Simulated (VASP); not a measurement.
These are PBE GGA, VASP's PBE PAW potentials (set 64) (plane waves; VASP) values and carry that method's errors.

VASP ran on this input.

**KPOINTS**
```
Automatic mesh
0
Gamma
6 6 3
0 0 0
```

POSCAR:
```
Ca(ZnP)2
1.0
  4.0154300000   0.0000000000   0.0000000000
 -2.0077150000   3.4774640000   0.0000000000
  0.0000000000   0.0000000000   6.8128800000
Ca Zn P
1 2 2
Cartesian
  0.0000000000   0.0000000000   0.0000000000
 -0.0000020077   2.3183104925   4.3144606464
  2.0077170077   1.1591535075   2.4984193536
  2.0077170077   1.1591535075   5.0159829000
 -0.0000020077   2.3183104925   1.7968971000
```

INCAR:
```
ALGO = Normal
EDIFF = 1E-6
ENCUT = 400
GGA = PE
ISIF = 2
ISMEAR = 0
LASPH = T
LCHARG = F
LMAXMIX = 4
LREAL = F
LWAVE = F
NELM = 100
PREC = Accurate
SIGMA = 0.05
SYSTEM = Ca(ZnP)2
```

POTCAR, in this order: Ca_sv Zn P (PBE.64 set). Program: vasp_std.

The resulting files:

OSZICAR:
```
       N       E                     dE             d eps       ncg     rms          rms(c)
DAV:   1     0.273509799787E+03    0.27351E+03   -0.18157E+04   884   0.164E+03
DAV:   2     0.807751691429E+00   -0.27270E+03   -0.26860E+03   894   0.370E+02
DAV:   3    -0.192279050695E+02   -0.20036E+02   -0.19839E+02  1108   0.106E+02
DAV:   4    -0.198843122133E+02   -0.65641E+00   -0.65539E+00  1464   0.153E+01
DAV:   5    -0.198944340240E+02   -0.10122E-01   -0.10114E-01  1286   0.182E+00    0.849E+00
DAV:   6    -0.184071509116E+02    0.14873E+01   -0.65793E+00  1144   0.550E+01    0.713E+00
DAV:   7    -0.184333569842E+02   -0.26206E-01   -0.25261E+00   950   0.114E+01    0.370E+00
DAV:   8    -0.184305490472E+02    0.28079E-02   -0.83626E-02  1342   0.329E+00    0.135E+00
DAV:   9    -0.184307308279E+02   -0.18178E-03   -0.23120E-02  1128   0.234E+00    0.183E-01
DAV:  10    -0.184308323435E+02   -0.10152E-03   -0.19425E-03  1142   0.422E-01    0.130E-01
DAV:  11    -0.184310576605E+02   -0.22532E-03   -0.74597E-04  1368   0.246E-01    0.430E-02
DAV:  12    -0.184310986159E+02   -0.40955E-04   -0.14720E-04  1088   0.124E-01    0.179E-02
DAV:  13    -0.184311018652E+02   -0.32493E-05   -0.24530E-05  1096   0.315E-02    0.241E-03
DAV:  14    -0.184311022598E+02   -0.39465E-06   -0.27061E-06   984   0.113E-02
   1 F= -.18431102E+02 E0= -.18431102E+02  d E =-.463429E-12
```

**OUTCAR**
```
------------------------ aborting loop because EDIFF is reached ----------------------------------------
  FORCE on cell =-STRESS in cart. coord.  units (eV):
  Direction    XX          YY          ZZ          XY          YZ          ZX
  --------------------------------------------------------------------------------------
  Total        0.8890323      0.8890321      0.7267882      0.0000000     -0.0000000      0.0000000
  in kB       14.9727882     14.9727849     12.2403267      0.0000000     -0.0000000      0.0000000
  external PRESSURE =      14.0619666 kB  Pullay stress =       0.0000000 kB
  volume of cell :       95.13
      direct lattice vectors                 reciprocal lattice vectors
     4.015430000  0.000000000  0.000000000     0.249039331  0.143782941  0.000000000
    -2.007715000  3.477464000  0.000000000     0.000000000  0.287565881  0.000000000
     0.000000000  0.000000000  6.812880000     0.000000000  0.000000000  0.146780803
 POSITION                                       TOTAL-FORCE (eV/Angst)
 -----------------------------------------------------------------------------------
      0.00000      0.00000      0.00000         0.000000      0.000000     -0.000000
     -0.00000      2.31831      4.31446        -0.000000      0.000000      0.019159
      2.00772      1.15915      2.49842         0.000000      0.000000     -0.019159
      2.00772      1.15915      5.01598         0.000000      0.000000      0.171892
     -0.00000      2.31831      1.79690        -0.000000     -0.000000     -0.171892
 -----------------------------------------------------------------------------------
    total drift:                                0.000000      0.000000      0.000000
  FREE ENERGIE OF THE ION-ELECTRON SYSTEM (eV)
  ---------------------------------------------------
  free  energy   TOTEN  =       -18.4311022598 eV

  energy  without entropy=      -18.4311022598  energy(sigma->0) =      -18.43110226
```
(Selected blocks of OUTCAR.)

The structure comes from a computed database's CaZn2P2 entry (P-3m1); how it stands against other phases isn't given here. The cell was not relaxed at this level.
